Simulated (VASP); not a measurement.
Level of theory: PBE GGA, VASP's PBE PAW potentials (set 64) (plane waves; VASP 6.6.1).

The input files of a VASP run:

**KPOINTS**
```
kpoints
0
Gamma
10 10 10
```

INCAR:
```
# general
SYSTEM   =  HgSe
PREC     =  Accurate
ENCUT    =  480
LREAL    =  .False.
LASPH    =  .True.

# electronic loop
EDIFF    =  1E-7
NELM     =  100
ALGO     =  Normal
LMAXMIX  =  6

# smearing
ISMEAR   =  1
SIGMA    =  0.1

# functional
GGA      =  PE

# ions
ISIF     =  2

# output
LWAVE    =  .False.
LCHARG   =  .False.
```

**POSCAR**
```
HgSe
6.2693050
  0.0000000000   0.4999999679   0.4999999679
  0.4999999679   0.0000000000   0.4999999679
  0.4999999679   0.4999999679   0.0000000000
Hg Se
1 1
Cartesian
  0.0000000000   0.4999999679   0.4999999679
  0.2499999839   0.2499999839   0.2499999839
```

POTCAR, in this order: Hg Se (PBE.64 set). Program: vasp_std.

The resulting files:

OSZICAR:
```
       N       E                     dE             d eps       ncg     rms          rms(c)
DAV:   1     0.107206114142E+03    0.10721E+03   -0.82231E+03  1230   0.115E+03
DAV:   2     0.308051880842E+00   -0.10690E+03   -0.10166E+03  1362   0.268E+02
DAV:   3    -0.436799191600E+01   -0.46760E+01   -0.46525E+01  1482   0.576E+01
DAV:   4    -0.439380278971E+01   -0.25811E-01   -0.25808E-01  1322   0.441E+00
DAV:   5    -0.439395665114E+01   -0.15386E-03   -0.15386E-03  1437   0.322E-01    0.676E+00
DAV:   6    -0.409782688591E+01    0.29613E+00   -0.62778E-01  1762   0.118E+01    0.539E+00
DAV:   7    -0.408982946642E+01    0.79974E-02   -0.11953E-01  1302   0.281E+00    0.253E+00
DAV:   8    -0.408917449750E+01    0.65497E-03   -0.13778E-02  1307   0.166E+00    0.194E-01
DAV:   9    -0.408902304262E+01    0.15145E-03   -0.20512E-03  1422   0.694E-01    0.693E-02
DAV:  10    -0.408902768262E+01   -0.46400E-05   -0.19609E-04  1287   0.199E-01    0.332E-02
DAV:  11    -0.408904508033E+01   -0.17398E-04   -0.53520E-05  1287   0.833E-02    0.124E-02
DAV:  12    -0.408904271925E+01    0.23611E-05   -0.11698E-05  1348   0.502E-02    0.517E-03
DAV:  13    -0.408904301749E+01   -0.29824E-06   -0.17548E-06  1272   0.891E-03    0.318E-03
DAV:  14    -0.408904292873E+01    0.88765E-07   -0.13266E-07  1065   0.397E-03
   1 F= -.40890429E+01 E0= -.40891058E+01  d E =0.188568E-03
```

OUTCAR:
```
------------------------ aborting loop because EDIFF is reached ----------------------------------------
  FORCE on cell =-STRESS in cart. coord.  units (eV):
  Direction    XX          YY          ZZ          XY          YZ          ZX
  --------------------------------------------------------------------------------------
  Total        0.0048261      0.0048261      0.0048261      0.0000000      0.0000000      0.0000000
  in kB        0.1255197      0.1255197      0.1255197      0.0000000      0.0000000      0.0000000
  external PRESSURE =       0.1255197 kB  Pullay stress =       0.0000000 kB
  volume of cell :       61.60
      direct lattice vectors                 reciprocal lattice vectors
     0.000000000  3.134652299  3.134652299    -0.159507324  0.159507324  0.159507324
     3.134652299  0.000000000  3.134652299     0.159507324 -0.159507324  0.159507324
     3.134652299  3.134652299  0.000000000     0.159507324  0.159507324 -0.159507324
  FREE ENERGIE OF THE ION-ELECTRON SYSTEM (eV)
  ---------------------------------------------------
  free  energy   TOTEN  =        -4.0890429287 eV

  energy  without entropy=       -4.0892314965  energy(sigma->0) =       -4.08910578
```
(Selected blocks of OUTCAR.)

The compound is HgSe in the zinc blende structure. It was relaxed first, which changed the volume by +10 %.
